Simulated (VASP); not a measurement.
Calculation: PBE GGA, VASP's PBE PAW potentials (set 64) (plane waves; VASP).

Input for VASP

### KPOINTS
```
Automatic mesh
0
Gamma
10 10 10
0 0 0
```

### POSCAR
```
MgO
1
    0.0000000000     2.1128290019     2.1128290019
    2.1234462331    -0.0106172312     2.1234462331
    2.1234462331     2.1234462331    -0.0106172312
Mg O
1 1
Direct
  0.0000000000   0.0000000000   0.0000000000
  0.5000000000   0.5000000000   0.5000000000
```

**INCAR**
```
SYSTEM = MgO
PREC = Accurate
ENCUT = 600
EDIFF = 1E-7
NELM = 100
ALGO = Normal
LREAL = .FALSE.
LASPH = .TRUE.
ISMEAR = 0
SIGMA = 0.05
GGA = PE
LWAVE = .FALSE.
LCHARG = .FALSE.
ISIF = 2
```

POTCAR, in this order: Mg O (PBE.64 set). Program: vasp_std.

Q: Estimate the energy per atom (σ→0), band gap (on the k-mesh).

A: 
energy per atom (σ→0): -574.8 kJ/mol-atom
band gap (on the k-mesh): 4.45 eV

File OSZICAR:
```
...
DAV:   6    -0.119359378693E+02    0.15335E+01   -0.10255E+01  2736   0.225E+01    0.232E+00
DAV:   7    -0.119200298005E+02    0.15908E-01   -0.53040E-02  2928   0.276E+00    0.132E+00
DAV:   8    -0.119141459892E+02    0.58838E-02   -0.26402E-02  2752   0.247E+00    0.166E-01
DAV:   9    -0.119140252854E+02    0.12070E-03   -0.48351E-04  4064   0.199E-01    0.749E-02
DAV:  10    -0.119141355493E+02   -0.11026E-03   -0.13706E-04  2792   0.127E-01    0.551E-03
DAV:  11    -0.119141357272E+02   -0.17788E-06   -0.10092E-06  4192   0.930E-03    0.319E-03
DAV:  12    -0.119141357006E+02    0.26615E-07   -0.46674E-07  2904   0.634E-03
   1 F= -.11914136E+02 E0= -.11914136E+02  d E =-.859171E-21
```

The compound is MgO in the rock salt structure. This cell was strained or had an atom moved on purpose.
